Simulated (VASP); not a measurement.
These are PBEsol GGA with D4 dispersion, VASP's PBE PAW potentials (set 64) (plane waves; VASP) values and carry that method's errors.

Input for VASP

KPOINTS:
```
Automatic mesh
0
Gamma
4 3 4
0 0 0
```

**INCAR**
```
LREAL  =  Auto   ! projection in real space or not
LCHARG  =  F
LASPH  =  T
SIGMA  =  0.01   ! width (eV)
LMAXMIX  =  6   ! l cut-off of mixed one-centre charges
SYSTEM  =  LaScO3
ENCUT  =  400
ALGO  =  Normal   ! blocked Davidson
NELM  =  100   ! most electronic steps
ISIF  =  2   ! forces and stress, cell fixed
IVDW  =  13   ! D4
LWAVE  =  F
PREC  =  Accurate
GGA  =  PS   ! PBEsol
EDIFF  =  1E-6   ! SCF stop (eV)
ISMEAR  =  0   ! Gaussian
```

File POSCAR:
```
LaScO3
1
    5.6642450000     0.0000000000     0.0000000000
    0.0000000000     7.9078060000     0.0000000000
    0.0000000000     0.0000000000     5.5486190000
La Sc O
4 4 12
Direct
  0.9553800000   0.2500000000   0.0114600000
  0.0446200000   0.7500000000   0.9885400000
  0.5446200000   0.7500000000   0.5114600000
  0.4553800000   0.2500000000   0.4885400000
  0.5000000000   0.0000000000   0.0000000000
  0.0000000000   0.0000000000   0.5000000000
  0.0000000000   0.5000000000   0.5000000000
  0.5000000000   0.5000000000   0.0000000000
  0.5337700000   0.2500000000   0.8994800000
  0.4662300000   0.7500000000   0.1005200000
  0.9662300000   0.7500000000   0.3994800000
  0.0337700000   0.2500000000   0.6005200000
  0.2962800000   0.9464800000   0.7036200000
  0.7037200000   0.0535200000   0.2963800000
  0.2037200000   0.0535200000   0.2036200000
  0.7962800000   0.9464800000   0.7963800000
  0.7962800000   0.5535200000   0.7963800000
  0.2037200000   0.4464800000   0.2036200000
  0.7037200000   0.4464800000   0.2963800000
  0.2962800000   0.5535200000   0.7036200000
```

POTCAR, in this order: La Sc_sv O (PBE.64 set). Program: vasp_std.

At this cut-off the stress carries a Pulay error, which pulls relaxed volumes low.

### Question
Predict the energy per atom (σ→0), dispersion energy, pressure, band gap (on the k-mesh).

### Answer

```
Item                               Value
------------------------  --------------
energy per atom (σ→0)     -9.274 eV/atom
dispersion energy              -3.340 eV
band gap (on the k-mesh)         4.04 eV
pressure                        3.03 GPa
```

### OSZICAR
```
...
DAV:  15    -0.182148738254E+03   -0.13942E-03   -0.15069E-03  6896   0.213E-01    0.320E-02
DAV:  16    -0.182148855689E+03   -0.11743E-03   -0.12159E-03  6896   0.138E-01    0.269E-02
DAV:  17    -0.182148860121E+03   -0.44317E-05   -0.36638E-04  6512   0.106E-01    0.152E-02
DAV:  18    -0.182148875469E+03   -0.15348E-04   -0.12836E-04  6896   0.442E-02    0.833E-03
DAV:  19    -0.182148878665E+03   -0.31958E-05   -0.30326E-05  6568   0.339E-02    0.549E-03
DAV:  20    -0.182148879686E+03   -0.10211E-05   -0.54439E-06  3288   0.123E-02    0.473E-03
DAV:  21    -0.182148880459E+03   -0.77293E-06   -0.30492E-06  3064   0.107E-02
   1 F= -.18548856E+03 E0= -.18548856E+03  d E =-.245978-100
```

The structure is a computed database's orthorhombic (Pnma) LaScO3 entry with its cell rescaled, so that it is smaller than that of the real crystal, and the pressure and gap belong to this compressed cell; how it stands against other phases isn't given here. The cell was not relaxed at this level. The run is one of a series of settings (GGA = PS, IVDW = 13 against the base run), some of them coarse on purpose.
